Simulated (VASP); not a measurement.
# LiMg3TlO4 (Cm) in VASP: single point with PBEsol

Aim: the single point of LiMg3TlO4 with PBEsol.

Everything below comes from runs of VASP 6.6.1. Logs are shortened: lines on timing, memory, paths and dates and some standing lists are left out, and cuts for length are marked.

### Step 1. The cell of the first run

Symmetry: Cm, No. 8, monoclinic system. The conventional cell has a = 11.320 Å, b = 3.467 Å, c = 7.936 Å, α = 90.00°, β = 133.37°, γ = 90.00°. Tl (site symmetry m) has 12 O at 2.79 to 3.83 Å and 9 Mg at 3.16 to 3.52 Å and 3 Li at 3.19 to 3.30 Å and 2 Tl at 3.47 Å within 3.9 Å. Li (site symmetry m) has 4 O at 1.92 to 2.37 Å within 2.6 Å. Mg (site symmetry m) has 4 O at 1.96 to 1.98 Å within 2.6 Å. Mg (site symmetry m) has 4 O at 1.95 to 2.04 Å within 2.6 Å. Mg (site symmetry m) has 4 O at 1.95 to 2.08 Å within 2.6 Å. O (site symmetry m) has 1 Li at 1.92 Å and 3 Mg at 2.00 to 2.08 Å within 2.6 Å. O (site symmetry m) has 4 Mg at 1.97 to 2.04 Å within 2.6 Å. O (site symmetry m) has 3 Mg at 1.95 to 1.96 Å and 1 Li at 2.37 Å within 2.6 Å.

### Step 2. Single point, PBEsol

The input, INCAR:

```
ALGO = Normal
EDIFF = 1E-7
ENCUT = 520
GGA = PS
ISIF = 2
ISMEAR = 0
LASPH = True
LCHARG = False
LREAL = False
LWAVE = False
NBANDS = 33
NELM = 60
PREC = Accurate
SIGMA = 0.01
```

The input, KPOINTS:

```
k-points
0
Gamma
  8 8 4
```

The input, POSCAR:

```
LiMg3TlO4
1.0
    5.6596920732     -1.7334339859      0.0719918488
    5.6596920732      1.7334339859      0.0719918488
   -5.5220678231      0.0000000000      5.6992837397
Tl Li Mg O
1 1 3 4
Direct
    0.0156670530      0.0156670530      0.0226534093
    0.8172507843      0.8172507843      0.1894577291
    0.2021904557      0.2021904557      0.8423832406
    0.3614219762      0.3614219762      0.5358602966
    0.6253698699      0.6253698699      0.4585030669
    0.7601780411      0.7601780411      0.3687135674
    0.2269618425      0.2269618425      0.6203261919
    0.5974641586      0.5974641586      0.7818122269
    0.3934958188      0.3934958188      0.1802912712
```

Potentials or basis: VASP PAW PBE potentials, release 64 (Tl_d, Li_sv, Mg, O).

Run with:

```sh
$ cat potpaw_PBE.64/Tl_d/POTCAR potpaw_PBE.64/Li_sv/POTCAR potpaw_PBE.64/Mg/POTCAR potpaw_PBE.64/O/POTCAR > POTCAR
$ mpirun -np 1 vasp_std > vasp.out
```

OUTCAR:

```text
EDIFF = 1E-7
   ENCUT = 520
   GGA = PS
   ISIF = 2
   ISMEAR = 0
   LASPH = True
   LREAL = False
   NELM = 60
   PREC = Accurate

 ion  position               nearest neighbor table
   1  0.016  0.016  0.023-   6 2.79   6 2.79   9 2.98   9 2.98   4 3.16   2 3.19   2 3.19   5 3.26
                             5 3.26   3 3.26   3 3.27   3 3.27   2 3.30   4 3.42   4 3.42   5 3.52
   2  0.817  0.817  0.189-   6 1.92   9 1.96   9 1.96   3 2.71   3 2.71   4 2.99   4 2.99   5 3.08
                             5 3.08   1 3.19   1 3.19   1 3.30
   3  0.202  0.202  0.842-   8 1.96   8 1.96   7 1.97   9 1.98   2 2.71   2 2.71   5 3.07   5 3.07
                             1 3.26   1 3.27   1 3.27   4 3.30   4 3.30
   4  0.361  0.361  0.536-   8 1.95   6 2.00   6 2.00   7 2.04   5 2.88   5 2.88   2 2.99   2 2.99
                             1 3.16   3 3.30   3 3.30   1 3.42   1 3.42   5 3.44
   5  0.625  0.625  0.459-   9 1.95   7 1.99   7 1.99   6 2.08   8 2.79   4 2.88   4 2.88   3 3.07
                             3 3.07   2 3.08   2 3.08   1 3.26   1 3.26   4 3.44   1 3.52
   6  0.760  0.760  0.369-   2 1.92   4 2.00   4 2.00   5 2.08   1 2.79   1 2.79
   7  0.227  0.227  0.620-   3 1.97   5 1.99   5 1.99   4 2.04
   8  0.597  0.597  0.782-   4 1.95   3 1.96   3 1.96   5 2.79
   9  0.393  0.393  0.180-   5 1.95   2 1.96   2 1.96   3 1.98   1 2.98   1 2.98

  LATTYP: Found a base centered monoclinic cell.
 ALAT       =    11.3202998529
 B/A-ratio  =     0.3062523093
 C/A-ratio  =     0.7010135177
 COS(beta)  =    -0.6866619285

  Lattice vectors:

 A1 = (   5.6596920732,  -1.7334339859,   0.0719918488)
 A2 = (   5.6596920732,   1.7334339859,   0.0719918488)
 A3 = (  -5.5220678231,   0.0000000000,   5.6992837397)

Analysis of symmetry for initial positions (statically):
=====================================================================
 Subroutine PRICEL returns:
 Original cell was already a primitive cell.

 Routine SETGRP: Setting up the symmetry group for a
 base centered monoclinic supercell.

 Subroutine GETGRP returns: Found  2 space group operations
 (whereof  2 operations were pure point group operations)
 out of a pool of  4 trial point group operations.

The static configuration has the point symmetry C_1h.

Analysis of symmetry for dynamics (positions and initial velocities):
=====================================================================
 Subroutine PRICEL returns:
 Original cell was already a primitive cell.

 Routine SETGRP: Setting up the symmetry group for a
 base centered monoclinic supercell.

 Subroutine GETGRP returns: Found  2 space group operations
 (whereof  2 operations were pure point group operations)
 out of a pool of  4 trial point group operations.

The dynamic configuration has the point symmetry C_1h.

 Subroutine INISYM returns: Found  2 space group operations
 (whereof  2 operations are pure point group operations),
 and found     1 'primitive' translations

----------------------------------------------------------------------------------------

                                     Primitive cell

  volume of cell :     113.2062

  direct lattice vectors                    reciprocal lattice vectors
     5.659692073 -1.733433986  0.071991849     0.087268482 -0.288444789  0.084554919
     5.659692073  1.733433986  0.071991849     0.087268482  0.288444789  0.084554919
    -5.522067823  0.000000000  5.699283740    -0.002204705  0.000000000  0.173324494

  length of vectors
     5.919636017  5.919636017  7.935683221     0.312994758  0.312994758  0.173338515

  position of ions in fractional coordinates (direct lattice)
     0.015667053  0.015667053  0.022653409
     0.817250784  0.817250784  0.189457729
     0.202190456  0.202190456  0.842383241
     0.361421976  0.361421976  0.535860297
     0.625369870  0.625369870  0.458503067
     0.760178041  0.760178041  0.368713567
     0.226961843  0.226961843  0.620326192
     0.597464159  0.597464159  0.781812227
     0.393495819  0.393495819  0.180291271

  ion indices of the primitive-cell ions
   primitive index   ion index
                 1           1
                 2           2
                 3           3
                 4           4
                 5           5
                 6           6
                 7           7
                 8           8
                 9           9

----------------------------------------------------------------------------------------

 KPOINTS: k-points

Automatic generation of k-mesh.
 Grid dimensions read from file:
 generate k-points for:    8    8    4

 Generating k-lattice:

  Cartesian coordinates                     Fractional coordinates (reciprocal lattice)
     0.010908560 -0.036055599  0.010569365     0.125000000 -0.000000000  0.000000000
     0.010908560  0.036055599  0.010569365    -0.000000000  0.125000000  0.000000000
    -0.000551176  0.000000000  0.043331123     0.000000000  0.000000000  0.250000000

  Length of vectors
     0.039124345  0.039124345  0.043334629

  Shift w.r.t. Gamma in fractional coordinates (k-lattice)
     0.000000000  0.000000000  0.000000000

 Subroutine IBZKPT returns following result:
 ===========================================

 Found     78 irreducible k-points:

 Following reciprocal coordinates:
            Coordinates               Weight
  0.000000  0.000000  0.000000      1.000000
  0.125000  0.000000  0.000000      4.000000
  0.250000  0.000000  0.000000      4.000000
  0.375000  0.000000  0.000000      4.000000
  0.500000  0.000000  0.000000      2.000000
  0.125000  0.125000 -0.000000      2.000000
[... 16 lines left out ...]
  0.125000  0.000000  0.250000      4.000000
  0.250000 -0.000000  0.250000      4.000000
 [... further k-points ...]
   k-points           NKPTS =     78   k-points in BZ     NKDIM =     78   number of bands    NBANDS=     33
   number of dos      NEDOS =    301   number of ions     NIONS =      9
   total plane-waves  NPLWV = 138240
   dimension x,y,z NGX =    48 NGY =   48 NGZ =   60
   dimension x,y,z NGXF=    96 NGYF=   96 NGZF=  120
   ions per type =               1   1   3   4
   NGX,Y,Z   is equivalent  to a cutoff of  13.48, 13.48, 12.57 a.u.
   NGXF,Y,Z  is equivalent  to a cutoff of  26.96, 26.96, 25.14 a.u.
 SYSTEM =  unknown system
   PREC   = accura    normal or accurate (medium, high low for compatibility)
   ISTART =      0    job   : 0-new  1-cont  2-samecut
   ICHARG =      2    charge: 1-file 2-atom 10-const
   ISPIN  =      1    spin polarized calculation?
   LNONCOLLINEAR =      F non collinear calculations
   LSORBIT =      F    spin-orbit coupling
   LASPH  =      T    aspherical Exc in radial PAW
   ENCUT  =  520.0 eV  38.22 Ry    6.18 a.u.  11.01 11.01 14.76*2*pi/ulx,y,z
   NELM   =     60;   NELMIN=  2; NELMDL= -5     # of ELM steps
   EDIFF  = 0.1E-06   stopping-criterion for ELM
   LREAL  =      F    real-space projection
   EDIFFG = 0.1E-05   stopping-criterion for IOM
   NSW    =      0    number of steps for IOM
   IBRION =     -1    ionic relax: 0-MD 1-quasi-New 2-CG
   NFREE  =      0    steps in history (QN), initial steepest desc. (CG)
   ISIF   =      2    stress and relaxation
   ISYM   =      2    0-nonsym 1-usesym 2-fastsym
   POTIM  = 0.5000    time-step for ionic-motion
   TEBEG  =    0.0;   TEEND  =   0.0 temperature during run
   PSTRESS=    0.0 pullay stress
   NELECT =      46.0000    total number of electrons
   NUPDOWN=      -1.0000    fix difference up-down
   EMIN   =  10.00;   EMAX   =-10.00  energy-range for DOS
   EFERMI =   0.00;   METHOD = LEGACY
   ISMEAR =     0;   SIGMA  =   0.01  broadening in eV -4-tet -1-fermi 0-gaus
   EFERMI_NEDOS =   21; number of points for ismear=-14 and -15
   IALGO  =     38    algorithm
   IMIX   =      4    mixing-type and parameters
     AMIX     =   0.40;   BMIX     =  1.00
     AMIX_MAG =   1.60;   BMIX_MAG =  1.00
  volume/ion in A,a.u.               =      12.58        84.88
  Fermi-wavevector in a.u.,A,eV,Ry     =   1.212562  2.291410 20.004745  1.470307
  Thomas-Fermi vector in A             =   2.348042
   LORBIT       =      0    0 simple, 1 ext, 2 COOP (PROOUT), +10 PAW based schemes
   GGA     = PS    functional components
   LHFCALC =     F    Hartree Fock is set to
   AEXX    =    0.0000 exact exchange contribution
   IVDW    =     0    specifies the selected vdW correction
   LEPSILON=     F    determine dielectric tensor
   LRPA    =     F    only Hartree local field effects (RPA)
 non-spin polarized calculation
 Gauss-broadening in eV      SIGMA  =   0.01
  energy-cutoff  :      520.00
  volume of cell :      113.21
 maximum number of plane-waves:      3077
 NGX is ok and might be reduce to    48
   NGX = 21   NGY = 21   NGZ = 29

 number of electron      45.9999998 magnetization

 Free energy of the ion-electron system (eV)
  ---------------------------------------------------
  ext. energy  EPLUGINS =         0.00000000
  ---------------------------------------------------
  free energy    TOTEN  =       -49.61143765 eV

  energy without entropy =      -49.61143765  energy(sigma->0) =      -49.61143765

 E-fermi :   2.6749     XC(G=0): -10.2470

 val. band max:        2.5862436665   @ k =   0.0000   0.0000   0.5000
 cond. band min:       5.2999239816   @ k =   0.0000   0.0000   0.5000
 fundamental gap:      2.7136803151
 Fermi energy:         2.6748585691

 k-point     1 :       0.0000    0.0000    0.0000
  band No.  band energies     occupation
      1     -39.5711      2.00000
      2     -14.0385      2.00000
      3     -13.3327      2.00000
      4     -13.2496      2.00000
      5     -12.9463      2.00000
      6      -7.4709      2.00000
[... 25 lines left out ...]
     32      13.2236      0.00000
     33      14.3261      0.00000

 k-point     2 :       0.1250    0.0000    0.0000
  band No.  band energies     occupation
      1     -39.5706      2.00000
      2     -13.9815      2.00000
      3     -13.3237      2.00000
      4     -13.2449      2.00000
      5     -12.9448      2.00000
      6      -7.4019      2.00000
[... 25 lines left out ...]
     32      13.2854      0.00000
     33      13.9643      0.00000

 k-point     3 :       0.2500    0.0000    0.0000
  band No.  band energies     occupation
      1     -39.5694      2.00000
      2     -13.8322      2.00000
      3     -13.2969      2.00000
      4     -13.2425      2.00000
      5     -12.9458      2.00000
      6      -7.2689      2.00000
[... 25 lines left out ...]
     32      12.9849      0.00000
     33      13.6414      0.00000

 k-point     4 :       0.3750    0.0000    0.0000
  band No.  band energies     occupation
      1     -39.5681      2.00000
      2     -13.6535      2.00000
      3     -13.2796      2.00000
      4     -13.2450      2.00000
      5     -12.9574      2.00000
      6      -7.2663      2.00000
[... 25 lines left out ...]
     32      12.9238      0.00000
     33      13.3722      0.00000

 k-point     5 :       0.5000    0.0000    0.0000
  band No.  band energies     occupation
      1     -39.5676      2.00000
      2     -13.5582      2.00000
      3     -13.3015      2.00000
      4     -13.2321      2.00000
      5     -12.9670      2.00000
      6      -7.2858      2.00000
[... 604 lines left out ...]
 k-point    22 :       0.0000    0.0000    0.2500
  band No.  band energies     occupation
      1     -39.5711      2.00000
      2     -14.0039      2.00000
      3     -13.3745      2.00000
      4     -13.2443      2.00000
      5     -12.9484      2.00000
      6      -7.4690      2.00000
[... 25 lines left out ...]
     32      13.7175      0.00000
     33      14.5246      0.00000

 k-point    23 :       0.1250    0.0000    0.2500
  band No.  band energies     occupation
      1     -39.5706      2.00000
      2     -13.9402      2.00000
      3     -13.3634      2.00000
      4     -13.2478      2.00000
      5     -12.9478      2.00000
      6      -7.3997      2.00000
[... 25 lines left out ...]
     32      13.9094      0.00000
     33      14.1743      0.00000

 k-point    24 :       0.2500   -0.0000    0.2500
  band No.  band energies     occupation
      1     -39.5694      2.00000
      2     -13.8001      2.00000
      3     -13.3224      2.00000
      4     -13.2407      2.00000
      5     -12.9562      2.00000
      6      -7.2665      2.00000
[... 25 lines left out ...]
     32      13.5456      0.00000
     33      13.8625      0.00000

 [... further k-points ...]

------------------------ aborting loop because EDIFF is reached ----------------------------------------

  FORCE on cell =-STRESS in cart. coord.  units (eV):
  Direction    XX          YY          ZZ          XY          YZ          ZX
  --------------------------------------------------------------------------------------
  -------------------------------------------------------------------------------------
  Total       -0.1092107     -0.0785061     -0.1400654      0.0000000      0.0000000     -0.0163134
  in kB       -1.5456296     -1.1110759     -1.9823085      0.0000000      0.0000000     -0.2308786
  external PRESSURE =      -1.5463380 kB  Pullay stress =       0.0000000 kB

 VOLUME and BASIS-vectors are now :
 -----------------------------------------------------------------------------
  energy-cutoff  :      520.00
  volume of cell :      113.21
      direct lattice vectors                 reciprocal lattice vectors
     5.659692073 -1.733433986  0.071991849     0.087268482 -0.288444789  0.084554919
     5.659692073  1.733433986  0.071991849     0.087268482  0.288444789  0.084554919
    -5.522067823  0.000000000  5.699283740    -0.002204705  0.000000000  0.173324494

 POSITION                                       TOTAL-FORCE (eV/Angst)
 -----------------------------------------------------------------------------------
      0.05225      0.00000      0.13136        -0.001697      0.000000     -0.012671
      8.20458      0.00000      1.19744         0.000466      0.000000     -0.011739
     -2.36303      0.00000      4.83009         0.002063      0.000000     -0.001731
      1.13202      0.00000      3.10606        -0.007597      0.000000      0.005333
      4.54692      0.00000      2.70318         0.006724      0.000000      0.006421
      6.56869      0.00000      2.21086        -0.014199      0.000000      0.020188
     -0.85642      0.00000      3.56809        -0.003804      0.000000     -0.003894
      2.44571      0.00000      4.54179         0.003740      0.000000     -0.006860
      3.45855      0.00000      1.08419         0.014304      0.000000      0.004955
 -----------------------------------------------------------------------------------
    total drift:                               -0.000475      0.000000      0.000134

  FREE ENERGIE OF THE ION-ELECTRON SYSTEM (eV)
  ---------------------------------------------------
  free  energy   TOTEN  =       -49.6114376460 eV

  energy  without entropy=      -49.6114376460  energy(sigma->0) =      -49.61143765
```

Run time: 5.9 min. Hardware: 1 thread of Intel Xeon Platinum 8488C (Sapphire Rapids), shared host; peak memory 0.55 GiB.

Results:

| Item | Value |
| --- | --- |
| Free energy | -49.6114 eV |
| Largest force | 0.025 eV/Å |
| Band gap on the k mesh | 2.71 eV |

Forces in eV/Å, atoms in the order of the input:
```
Tl  -0.002  0.000 -0.013
Li   0.000  0.000 -0.012
Mg   0.002  0.000 -0.002
Mg  -0.008  0.000  0.005
Mg   0.007  0.000  0.006
O   -0.014  0.000  0.020
O   -0.004  0.000 -0.004
O    0.004  0.000 -0.007
O    0.014  0.000  0.005
```

Levels at points of the mesh, in eV from the valence-band top:
| k point | band 19 | band 20 | band 21 | band 22 | band 23 | band 24 | band 25 | band 26 | band 27 | band 28 |
| --- | --- | --- | --- | --- | --- | --- | --- | --- | --- | --- |
| (0.00, 0.00, 0.00) | -1.14 | -0.95 | -0.88 | -0.79 | -0.67 | 4.02 | 4.39 | 5.17 | 8.58 | 8.65 |
| (0.50, 0.00, 0.00) | -1.40 | -1.33 | -1.02 | -0.89 | -0.58 | 3.18 | 4.61 | 5.05 | 6.54 | 7.72 |
| (0.50, 0.50, 0.00) | -1.24 | -1.02 | -0.82 | -0.77 | -0.03 | 3.43 | 3.51 | 5.63 | 7.80 | 8.47 |
| (0.00, 0.00, 0.50) | -1.40 | -1.11 | -0.89 | -0.87 | 0.00 | 2.71 | 4.19 | 6.73 | 7.34 | 8.52 |
| (0.50, 0.00, 0.50) | -1.42 | -1.33 | -1.05 | -0.72 | -0.51 | 3.18 | 4.76 | 4.86 | 6.70 | 7.25 |
| (0.50, 0.50, 0.50) | -1.22 | -1.13 | -0.87 | -0.84 | -0.01 | 2.87 | 4.61 | 6.52 | 7.27 | 8.28 |

Caveat: the cutoff is under 1.25 times the usual one of these potentials, so pressure, stress and relaxed cells hold a basis-set (Pulay) error; the PAW data sets were made with another functional, which shifts forces and pressure a little; spin-orbit coupling is left out, which moves the levels of the heavy elements.
